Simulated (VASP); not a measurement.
Data:

```
CELL_PARAMETERS angstrom
      1.98900    -3.44506     0.00000
      1.98900     3.44506     0.00000
      0.00000     0.00000     5.43794
ATOMIC_POSITIONS crystal
  Mn 0.00000 0.00000 0.50000
  Mn 0.00000 0.00000 0.00000
  Sb 0.33333 0.66667 0.25000
  Sb 0.66667 0.33333 0.75000
```
Starting moments (μB, in the order of the record's atoms Mn Mn Sb Sb): 2.8 2.8 -0.1 -0.1.

Method: PBEsol GGA, VASP's PBE PAW potentials (set 64) (plane waves; VASP). Numerical set-up: 480 eV cut-off, 8×8×6 Γ-centred mesh, first-order Methfessel-Paxton smearing of 0.10 eV, potentials Mn_pv Sb.

The ions, cell shape and volume at an external pressure of 2.0 GPa are relaxed. Predict the relaxed structure.

```
CELL_PARAMETERS angstrom
      1.97657    -3.42351     0.00000
      1.97657     3.42351     0.00000
      0.00000     0.00000     5.40543
ATOMIC_POSITIONS crystal
  Mn 0.00000 0.00000 0.50000
  Mn 0.00000 0.00000 0.00000
  Sb 0.33333 0.66667 0.25000
  Sb 0.66667 0.33333 0.75000
```
Space group P6_3/mmc (194), at a tolerance of 0.03 Å. The cell ends with 5.48 μB, on the sites 2.76 2.76 -0.10 -0.10 μB.

How do energy and volume change from the first to the last step?

The energy (σ→0) changes by +2.4 meV/atom and the volume by -1.8 %, in 3 ionic steps.

```json
[
 {"step": "1", "E(σ→0) (eV)": "-28.4897", "max force (eV/Å)": "0.000", "pressure (GPa)": "0.29", "volume (Å³)": "74.52"},
 {"step": "2", "E(σ→0) (eV)": "-28.4681", "max force (eV/Å)": "0.000", "pressure (GPa)": "2.91", "volume (Å³)": "72.40"},
 {"step": "3", "E(σ→0) (eV)": "-28.4802", "max force (eV/Å)": "0.000", "pressure (GPa)": "2.04", "volume (Å³)": "73.15"}
]
```

The compound is MnSb in the NiAs type structure. This run relaxes it under an external pressure of 2 GPa. Symmetry was kept, so distortions that lower it aren't found.
